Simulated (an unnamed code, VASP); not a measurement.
# Cross-check of Cu2Ru (Cu-Ru-Cu stack, (111) layers) between VASP and the unnamed code

Wanted: the spread between two codes on one cell, functional and k mesh. The cell is taken from a series of runs on this material, whose earlier steps may have relaxed, scaled, displaced or heated it; both programs get it as it stands.

Main program and level: unnamed code; plane waves, with VASP 6.6.1 beside it; PBEsol.

### 1. Set-up

The cell holds 3 atoms: 2 Cu and 1 Ru. Cell: a = 2.557 Å, b = 2.557 Å, c = 32.529 Å, α = 90.0°, β = 90.0°, γ = 120.0°. It derives from Cu2Ru. Vacuum lies along c.

Structure file:

```cif
data_structure
_symmetry_space_group_name_H-M 'P 1'
_symmetry_Int_Tables_number 1
_cell_length_a 2.5572
_cell_length_b 2.5572
_cell_length_c 32.5291
_cell_angle_alpha 90.000
_cell_angle_beta 90.000
_cell_angle_gamma 120.000
_cell_volume 184.22
loop_
_atom_site_label
_atom_site_type_symbol
_atom_site_fract_x
_atom_site_fract_y
_atom_site_fract_z
_atom_site_occupancy
Cu1 Cu 0.00000 0.00000 0.16993 1
Cu2 Cu 0.66667 0.33333 0.30240 1
Ru3 Ru 0.33333 0.66667 0.23617 1
```

### 2. VASP: zone-centre phonons, PBEsol

Second derivatives magnify differences that forces hide, and they need a tight electronic threshold.

Lines of VASP's logs that name or quote its potential files are left out.

Input file INCAR:

```
SYSTEM = Cu2Ru
PREC = Accurate
ENCUT = 600
EDIFF = 1E-08
NELM = 120
ISMEAR = 1
SIGMA = 0.2
LREAL = .FALSE.
ALGO = Normal
GGA = PS
NBANDS = 24
LASPH = .TRUE.
LORBIT = 11
LWAVE = .FALSE.
LCHARG = .FALSE.
ISIF = 2
IBRION = 8
GGA_COMPAT = .FALSE.
NELMDL = -8
KPAR = 2
```

Input file POSCAR:

```
Cu2Ru
1.0
    2.5571890701      0.0000000000      0.0000000000
   -1.2785945350      2.2145906970      0.0000000000
    0.0000000000      0.0000000000     32.5290788497
Cu Ru
2 1
Direct
    1.0000000000      0.0000000000      0.1699285736
    0.6666666666      0.3333333334      0.3024038914
    0.3333333333      0.6666666667      0.2361662325
```

Input file KPOINTS:

```
Automatic mesh
0
Gamma
8 8 1
0 0 0
```

Potentials, in the order of the species: Cu and Ru_pv (PBE family, release 64).

On the command line:

```bash
$ mpirun -np 2 vasp_std
```

Numbers of over 12 decimals in the logs are rounded to 6 here.

Log:

```text
[banner, memory and clock lines left out]
running    2 mpi-ranks, on    1 nodes
 distrk:  each k-point on    1 cores,    2 groups
 distr:  one band on    1 cores,    1 groups

 POSCAR found type information on POSCAR CuRu
 POSCAR found :  2 types and       3 ions
|                                                                             |
|               ----> ADVICE to this user running VASP <----                  |
|                                                                             |
|     You enforced a specific xc type in the INCAR file but a different       |
|     [... a line on the potential file left out ...]
|     I HOPE YOU KNOW WHAT YOU ARE DOING!                                     |
|                                                                             |

 LDA part: xc-table for (Slater+PW92), standard interpolation
 POSCAR, INCAR and KPOINTS ok, starting setup
 FFT: planning ... GRIDC
 FFT: planning ... GRID_SOFT
 FFT: planning ... GRID
 WAVECAR not read
 entering main loop
       N       E                     dE             d eps       ncg     rms          rms(c)
DAV:   1     0.317339132735E+03    0.31734E+03   -0.18200E+04   576   0.157E+03
DAV:   2     0.223139902913E+01   -0.31511E+03   -0.30603E+03   488   0.374E+02
DAV:   3    -0.196206384865E+02   -0.21852E+02   -0.20717E+02   712   0.124E+02
DAV:   4    -0.204269010393E+02   -0.80626E+00   -0.79678E+00   560   0.236E+01
DAV:   5    -0.204649935238E+02   -0.38092E-01   -0.38149E-01   808   0.503E+00
DAV:   6    -0.204661547808E+02   -0.11613E-02   -0.11613E-02   672   0.635E-01
DAV:   7    -0.204662380776E+02   -0.83297E-04   -0.83297E-04   824   0.130E-01
DAV:   8    -0.204662384982E+02   -0.42062E-06   -0.42041E-06   696   0.122E-02    0.234E+01
DAV:   9    -0.291907563331E+02   -0.87245E+01   -0.77677E+01   648   0.250E+02    0.218E+01
DAV:  10    -0.172753836488E+02    0.11915E+02   -0.57292E+01   600   0.109E+02    0.488E+00
DAV:  11    -0.171591418134E+02    0.11624E+00   -0.97068E+00   648   0.245E+01    0.467E+00
DAV:  12    -0.167769062336E+02    0.38224E+00   -0.30191E+00   760   0.274E+01    0.259E+00
DAV:  13    -0.167062514454E+02    0.70655E-01   -0.27136E-01   688   0.122E+01    0.381E-01
DAV:  14    -0.167066929840E+02   -0.44154E-03   -0.27851E-02   712   0.240E+00    0.282E-01
[...]
DAV:  26    -0.167051358479E+02   -0.13653E-05   -0.22971E-08   384   0.177E-03    0.173E-04
DAV:  27    -0.167051365133E+02   -0.66536E-06   -0.15865E-08   360   0.111E-03    0.889E-05
DAV:  28    -0.167051366091E+02   -0.95785E-07   -0.41177E-09   440   0.495E-04    0.130E-04
DAV:  29    -0.167051367690E+02   -0.15992E-06   -0.23648E-09   328   0.369E-04    0.140E-04
DAV:  30    -0.167051367916E+02   -0.22665E-07   -0.12993E-09   408   0.779E-04    0.408E-05
DAV:  31    -0.167051368114E+02   -0.19720E-07   -0.11507E-10   408   0.124E-04    0.995E-06
DAV:  32    -0.167051368280E+02   -0.16688E-07   -0.46535E-11   384   0.108E-04    0.160E-05
DAV:  33    -0.167051368357E+02   -0.76716E-08   -0.19598E-11   392   0.146E-04
   1 F= -.16705137E+02 E0= -.16703001E+02  d E =-.640711E-02
 Linear response reoptimize wavefunctions to high precision
DAV:   1    -0.167051368375E+02   -0.17390E-08    0.55012E-11   400   0.967E-05
DAV:   2    -0.167051368374E+02    0.43656E-10    0.60884E-11   352   0.397E-05
 Linear response DOF=           4
 Linear response progress:
  Degree of freedom:   1/  4
       N       E                     dE             d eps       ncg     rms          rms(c)
RMM:   1    -0.229140889440E+00   -0.22914E+00   -0.10656E-01  2400   0.519E+00
RMM:   2    -0.231786312142E+00   -0.26454E-02   -0.19716E-02  2377   0.129E+00    0.112E-01
RMM:   3    -0.231556762990E+00    0.22955E-03   -0.91043E-04  2518   0.215E-01    0.705E-02
RMM:   4    -0.231223943990E+00    0.33282E-03   -0.49058E-04  2588   0.143E-01    0.168E-02
RMM:   5    -0.231221494125E+00    0.24499E-05   -0.24535E-05  2571   0.288E-02    0.769E-03
RMM:   6    -0.231180875814E+00    0.40618E-04   -0.16761E-06  2313   0.142E-02    0.803E-03
RMM:   7    -0.231166966306E+00    0.13910E-04   -0.80225E-07  2244   0.131E-02    0.239E-03
RMM:   8    -0.231155230519E+00    0.11736E-04   -0.94653E-07  2733   0.628E-03    0.640E-04
RMM:   9    -0.231155896002E+00   -0.66548E-06   -0.58801E-08  2951   0.131E-03    0.567E-04
RMM:  10    -0.231155490082E+00    0.40592E-06   -0.80711E-09  3289   0.351E-04    0.671E-04
RMM:  11    -0.231159465409E+00   -0.39753E-05   -0.70065E-09  2857   0.631E-04    0.339E-04
RMM:  12    -0.231160912030E+00   -0.14466E-05   -0.99161E-10  2986   0.216E-04    0.239E-04
RMM:  13    -0.231160595696E+00    0.31633E-06   -0.40834E-10  3383   0.676E-05    0.195E-04
RMM:  14    -0.231160435658E+00    0.16004E-06   -0.23555E-11  3423   0.271E-05    0.144E-04
RMM:  15    -0.231160301728E+00    0.13393E-06   -0.20725E-11  3005   0.213E-05    0.984E-05
RMM:  16    -0.231160172115E+00    0.12961E-06   -0.13649E-11  2960   0.220E-05    0.514E-05
RMM:  17    -0.231160109425E+00    0.62690E-07   -0.38119E-12  2992   0.146E-05    0.198E-05
RMM:  18    -0.231160095378E+00    0.14048E-07    0.23144E-11  3123   0.546E-06    0.124E-05
RMM:  19    -0.231160065103E+00    0.30275E-07    0.84358E-12  2856   0.498E-06    0.167E-06
RMM:  20    -0.231160063136E+00    0.19665E-08    0.16801E-11  2493   0.262E-06    0.981E-07
[...]
N       E                     dE             d eps       ncg     rms          rms(c)
RMM:   1    -0.269387057398E+00   -0.26939E+00   -0.17315E-01   850   0.701E+00
RMM:   2    -0.267924430037E+00    0.14626E-02   -0.15785E-02   685   0.123E+00    0.206E-01
RMM:   3    -0.269970070075E+00   -0.20456E-02   -0.42997E-03   660   0.755E-01    0.363E-01
RMM:   4    -0.268109777558E+00    0.18603E-02   -0.14962E-03   639   0.598E-01    0.107E-01
RMM:   5    -0.268478730339E+00   -0.36895E-03   -0.26999E-04   657   0.206E-01    0.429E-02
RMM:   6    -0.268510259174E+00   -0.31529E-04   -0.21299E-04   638   0.166E-01    0.312E-02
RMM:   7    -0.268470871535E+00    0.39388E-04   -0.59384E-05   716   0.796E-02    0.110E-02
RMM:   8    -0.268449314699E+00    0.21557E-04   -0.79432E-06   792   0.189E-02    0.558E-03
RMM:   9    -0.268448153207E+00    0.11615E-05   -0.59072E-07   686   0.912E-03    0.375E-03
RMM:  10    -0.268440339756E+00    0.78135E-05   -0.11696E-06   787   0.542E-03    0.146E-03
RMM:  11    -0.268433360578E+00    0.69792E-05   -0.52432E-07   841   0.257E-03    0.583E-04
RMM:  12    -0.268430663538E+00    0.26970E-05    0.12821E-08   911   0.961E-04    0.295E-04
RMM:  13    -0.268430144689E+00    0.51885E-06   -0.61902E-08   859   0.489E-04    0.137E-04
RMM:  14    -0.268430255539E+00   -0.11085E-06    0.78741E-08   732   0.460E-04    0.448E-05
RMM:  15    -0.268430444131E+00   -0.18859E-06   -0.28270E-09  1058   0.175E-04    0.475E-05
RMM:  16    -0.268430697286E+00   -0.25316E-06    0.10879E-08   844   0.137E-04    0.562E-05
RMM:  17    -0.268430645185E+00    0.52102E-07   -0.72926E-09   875   0.930E-05    0.423E-05
RMM:  18    -0.268430773449E+00   -0.12826E-06    0.41480E-10   942   0.409E-05    0.154E-05
RMM:  19    -0.268430846731E+00   -0.73282E-07   -0.31353E-09   856   0.292E-05    0.700E-06
RMM:  20    -0.268430824056E+00    0.22675E-07   -0.24754E-10   962   0.120E-05    0.428E-06
RMM:  21    -0.268430788287E+00    0.35768E-07   -0.18589E-10   896   0.107E-05    0.140E-06
RMM:  22    -0.268430782308E+00    0.59794E-08   -0.47615E-10   851   0.616E-06    0.808E-07
 first order change of Fermi-energy   0.30625E+00
 force on displaced ion       1 direction 3 :  -0.000  -0.000  -5.153
 Linear response progress:
  Degree of freedom:   3/  4
       N       E                     dE             d eps       ncg     rms          rms(c)
RMM:   1    -0.500357428968E+00   -0.50036E+00    0.29073E+00  1149   0.455E+01
RMM:   2    -0.596191925219E+00   -0.95834E-01   -0.29691E-01  1644   0.325E+00    0.164E-01
RMM:   3    -0.596686013107E+00   -0.49409E-03   -0.12913E-02  1674   0.685E-01    0.557E-02
RMM:   4    -0.595963229123E+00    0.72278E-03   -0.14199E-03  2090   0.219E-01    0.235E-02
RMM:   5    -0.595647526820E+00    0.31570E-03   -0.24638E-04  1932   0.807E-02    0.165E-02
RMM:   6    -0.595599841673E+00    0.47685E-04   -0.82327E-05  1744   0.577E-02    0.212E-02
RMM:   7    -0.595558356569E+00    0.41485E-04   -0.32124E-05  1715   0.364E-02    0.226E-03
RMM:   8    -0.595591771216E+00   -0.33415E-04   -0.18181E-05  2238   0.143E-02    0.169E-03
RMM:   9    -0.595610573965E+00   -0.18803E-04   -0.75212E-06  2129   0.760E-03    0.726E-04
RMM:  10    -0.595602534289E+00    0.80397E-05   -0.40037E-06  1973   0.517E-03    0.343E-04
RMM:  11    -0.595600334123E+00    0.22002E-05   -0.19558E-06  2147   0.313E-03    0.306E-04
RMM:  12    -0.595601837086E+00   -0.15030E-05   -0.11236E-06  2300   0.194E-03    0.673E-05
RMM:  13    -0.595600563626E+00    0.12735E-05   -0.64687E-07  2059   0.133E-03    0.199E-04
RMM:  14    -0.595602250801E+00   -0.16872E-05   -0.40006E-07  2102   0.952E-04    0.291E-05
RMM:  15    -0.595601751145E+00    0.49966E-06   -0.21894E-07  2172   0.666E-04    0.859E-05
RMM:  16    -0.595602310031E+00   -0.55889E-06   -0.15919E-07  2036   0.491E-04    0.166E-05
RMM:  17    -0.595602420928E+00   -0.11090E-06   -0.10321E-07  2263   0.350E-04    0.152E-05
RMM:  18    -0.595602492651E+00   -0.71723E-07   -0.73816E-08  2133   0.253E-04    0.198E-05
RMM:  19    -0.595602612512E+00   -0.11986E-06   -0.51214E-08  2009   0.180E-04    0.102E-05
RMM:  20    -0.595602608696E+00    0.38164E-08   -0.33672E-08  1898   0.127E-04    0.161E-05
 first order change of Fermi-energy  -0.66782E-03
 force on displaced ion       3 direction 1 :  -2.579   0.000   0.000
 Linear response progress:
  Degree of freedom:   4/  4
       N       E                     dE             d eps       ncg     rms          rms(c)
RMM:   1    -0.795630227836E+00   -0.79563E+00    0.38571E+00   539   0.474E+01
RMM:   2    -0.887709754767E+00   -0.92080E-01   -0.47908E-01   761   0.505E+00    0.148E-01
RMM:   3    -0.894595956906E+00   -0.68862E-02   -0.14466E-02   757   0.108E+00    0.112E-01
RMM:   4    -0.894783965758E+00   -0.18801E-03   -0.26767E-03   683   0.577E-01    0.148E-01
RMM:   5    -0.894388324789E+00    0.39564E-03   -0.15447E-03   756   0.282E-01    0.284E-02
RMM:   6    -0.894194445913E+00    0.19388E-03   -0.44669E-04   925   0.113E-01    0.122E-02
RMM:   7    -0.894093907716E+00    0.10054E-03   -0.71995E-05   925   0.491E-02    0.108E-02
RMM:   8    -0.894045197918E+00    0.48710E-04   -0.23281E-05   822   0.315E-02    0.855E-03
RMM:   9    -0.894025883657E+00    0.19314E-04   -0.13816E-05   900   0.176E-02    0.248E-03
RMM:  10    -0.894057250594E+00   -0.31367E-04   -0.45351E-06   946   0.106E-02    0.164E-03
RMM:  11    -0.894064875253E+00   -0.76247E-05    0.82061E-07   942   0.528E-03    0.658E-04
RMM:  12    -0.894060140384E+00    0.47349E-05    0.15326E-07   918   0.310E-03    0.290E-04
RMM:  13    -0.894058930979E+00    0.12094E-05    0.13852E-06   997   0.177E-03    0.137E-04
RMM:  14    -0.894059768742E+00   -0.83776E-06   -0.48895E-07   993   0.954E-04    0.966E-05
RMM:  15    -0.894059233934E+00    0.53481E-06   -0.11548E-07   882   0.619E-04    0.104E-04
RMM:  16    -0.894060107268E+00   -0.87333E-06   -0.19324E-07   892   0.510E-04    0.232E-04
RMM:  17    -0.894060005564E+00    0.10170E-06    0.17445E-08   998   0.274E-04    0.171E-04
RMM:  18    -0.894059711625E+00    0.29394E-06   -0.30191E-08   920   0.216E-04    0.876E-05
RMM:  19    -0.894059589272E+00    0.12235E-06   -0.13875E-08   909   0.147E-04    0.145E-05
RMM:  20    -0.894059618092E+00   -0.28819E-07   -0.26644E-08   975   0.933E-05    0.139E-05
RMM:  21    -0.894059611670E+00    0.64222E-08    0.82387E-09   873   0.715E-05    0.245E-05
 first order change of Fermi-energy   0.13983E-01
 force on displaced ion       3 direction 3 :  -0.000   0.000  -9.413
 Linear response finished
```

From OUTCAR (step 2):

```text
ion  position               nearest neighbor table
   1  0.000  0.000  0.170-   3 2.61   3 2.61   3 2.61
   2  0.667  0.333  0.302-   3 2.61   3 2.61   3 2.61
   3  0.333  0.667  0.236-   1 2.61   2 2.61   2 2.61   1 2.61   2 2.61   1 2.61

  LATTYP: Found a hexagonal cell.
 ALAT       =     2.5571890701
 C/A-ratio  =    12.7206389352

 Subroutine GETGRP returns: Found 12 space group operations
 (whereof  6 operations were pure point group operations)

The static configuration has the point symmetry C_3v.
 The point group associated with its full space group is D_3d.

 Found     10 irreducible k-points:

   k-points           NKPTS =     10   k-points in BZ     NKDIM =     10   number of bands    NBANDS=     24

   dimension x,y,z NGX =    20 NGY =   20 NGZ =  270
   dimension x,y,z NGXF=    40 NGYF=   40 NGZF=  540

   ENCUT  =  600.0 eV  44.10 Ry    6.64 a.u.   5.11  5.11 64.97*2*pi/ulx,y,z

   NELECT =      36.0000    total number of electrons

 k-points in reciprocal lattice and weights: Automatic mesh
   0.00000000  0.00000000  0.00000000       0.016
   0.12500000  0.00000000  0.00000000       0.094
   0.25000000  0.00000000  0.00000000       0.094
   0.37500000  0.00000000  0.00000000       0.094
   0.50000000  0.00000000  0.00000000       0.047
   0.12500000  0.12500000  0.00000000       0.094
   0.25000000  0.12500000  0.00000000       0.188
   0.37500000  0.12500000  0.00000000       0.188
   0.25000000  0.25000000  0.00000000       0.094
   0.37500000  0.25000000  0.00000000       0.094

 average (electrostatic) potential at core
       1 -73.0561       2 -73.0561       3 -81.9444

  Total       -0.0860480     -0.0860480      0.1350432     -0.0000000      0.0000000      0.0000000
  in kB       -0.7483821     -0.7483821      1.1745058     -0.0000000      0.0000000      0.0000000
  external PRESSURE =      -0.1074195 kB  Pullay stress =       0.0000000 kB

  energy-cutoff  :      600.00
  volume of cell :      184.22
      direct lattice vectors                 reciprocal lattice vectors
     2.557189070  0.000000000  0.000000000     0.391054385  0.225775355  0.000000000
    -1.278594535  2.214590697  0.000000000     0.000000000  0.451550709  0.000000000
     0.000000000  0.000000000 32.529078850     0.000000000  0.000000000  0.030741725

 POSITION                                       TOTAL-FORCE (eV/Angst)
 -----------------------------------------------------------------------------------
      0.00000      0.00000      5.52762         0.000000      0.000000     -0.036799
      1.27859      0.73820      9.83692        -0.000000      0.000000      0.036799
     -0.00000      1.47639      7.68227         0.000000      0.000000      0.000000
 -----------------------------------------------------------------------------------
    total drift:                               -0.000002      0.000001     -0.000193

 Eigenvectors and eigenvalues of the dynamical matrix
 ----------------------------------------------------

   1 f  =    6.396789 THz    40.192213 2PiTHz  213.373925 cm-1    26.454983 meV
             X         Y         Z           dx          dy          dz
      0.000000  0.000000  5.527620     0.000000    0.000000    0.471012
      1.278595  0.738197  9.836920     0.000000    0.000000    0.471012
     -0.000000  1.476394  7.682270    -0.000000   -0.000000   -0.745852

   2 f  =    4.634726 THz    29.120844 2PiTHz  154.597828 cm-1    19.167679 meV
             X         Y         Z           dx          dy          dz
      0.000000  0.000000  5.527620    -0.000000    0.000000   -0.707107
      1.278595  0.738197  9.836920    -0.000000    0.000000    0.707107
     -0.000000  1.476394  7.682270    -0.000000    0.000000    0.000000

   3 f  =    3.352118 THz    21.061981 2PiTHz  111.814633 cm-1    13.863241 meV
             X         Y         Z           dx          dy          dz
      0.000000  0.000000  5.527620     0.286791    0.374462    0.000000
      1.278595  0.738197  9.836920     0.286791    0.374462   -0.000000
     -0.000000  1.476394  7.682270    -0.453001   -0.591480    0.000000

   4 f  =    3.352118 THz    21.061981 2PiTHz  111.814633 cm-1    13.863241 meV
             X         Y         Z           dx          dy          dz
      0.000000  0.000000  5.527620     0.374462   -0.286791   -0.000000
      1.278595  0.738197  9.836920     0.374462   -0.286791   -0.000000
     -0.000000  1.476394  7.682270    -0.591480    0.453001   -0.000000

   5 f  =    2.359205 THz    14.823320 2PiTHz   78.694596 cm-1     9.756882 meV
             X         Y         Z           dx          dy          dz
      0.000000  0.000000  5.527620    -0.429953   -0.561373   -0.000000
      1.278595  0.738197  9.836920     0.429953    0.561373    0.000000
     -0.000000  1.476394  7.682270    -0.000000    0.000000   -0.000000

   6 f  =    2.359205 THz    14.823320 2PiTHz   78.694596 cm-1     9.756882 meV
             X         Y         Z           dx          dy          dz
      0.000000  0.000000  5.527620     0.561373   -0.429953   -0.000000
      1.278595  0.738197  9.836920    -0.561373    0.429953    0.000000
     -0.000000  1.476394  7.682270     0.000000    0.000000   -0.000000

   7 f/i=    0.004700 THz     0.029532 2PiTHz    0.156779 cm-1     0.019438 meV
             X         Y         Z           dx          dy          dz
      0.000000  0.000000  5.527620     0.000000   -0.000000    0.527397
      1.278595  0.738197  9.836920     0.000000   -0.000000    0.527397
     -0.000000  1.476394  7.682270     0.000000   -0.000000    0.666112

   8 f/i=    0.006636 THz     0.041695 2PiTHz    0.221349 cm-1     0.027444 meV
             X         Y         Z           dx          dy          dz
      0.000000  0.000000  5.527620     0.303662   -0.430486   -0.000000
      1.278595  0.738197  9.836920     0.303662   -0.430486   -0.000000
     -0.000000  1.476394  7.682270     0.384493   -0.545075   -0.000000

   9 f/i=    0.006636 THz     0.041695 2PiTHz    0.221349 cm-1     0.027444 meV
             X         Y         Z           dx          dy          dz
      0.000000  0.000000  5.527620    -0.430486   -0.303662   -0.000000
      1.278595  0.738197  9.836920    -0.430486   -0.303662   -0.000000
     -0.000000  1.476394  7.682270    -0.545075   -0.384493   -0.000000

 ELASTIC MODULI CONTR FROM IONIC RELAXATION (kBar)
 Direction    XX          YY          ZZ          XY          YZ          ZX
 --------------------------------------------------------------------------------
 XX        -136.3437   -104.1623   -230.3835     -0.0000     34.2252      0.0000
 YY        -104.1623   -136.3437   -230.3835     -0.0000    -34.2252     -0.0000
 ZZ        -230.3835   -230.3835   -441.3741     -0.0000     -0.0000      0.0000
 XY          -0.0000     -0.0000     -0.0000    -16.0907     -0.0000     37.2321
 YZ          34.2252    -34.2252     -0.0000     -0.0000    -72.7975     -0.0000
 ZX           0.0000     -0.0000      0.0000     37.2321     -0.0000    -86.1509
 --------------------------------------------------------------------------------
```

(Continued in part 2 of 2.)

[Lines on the potential files, build, host, timing and source positions are cut from VASP's logs without a mark.]

[Logs are printed without paths, hosts, clocks, repeated set-up lines and the standing remarks that a program may print on its own settings, such as how far it seeks lower states.]

[Hosts, paths, dates, database ids (printed as entryN), source tags and the programs' standing remarks are cut or masked in the printed files.]

[VASP runs that did not converge can be left out without a line of their own.]
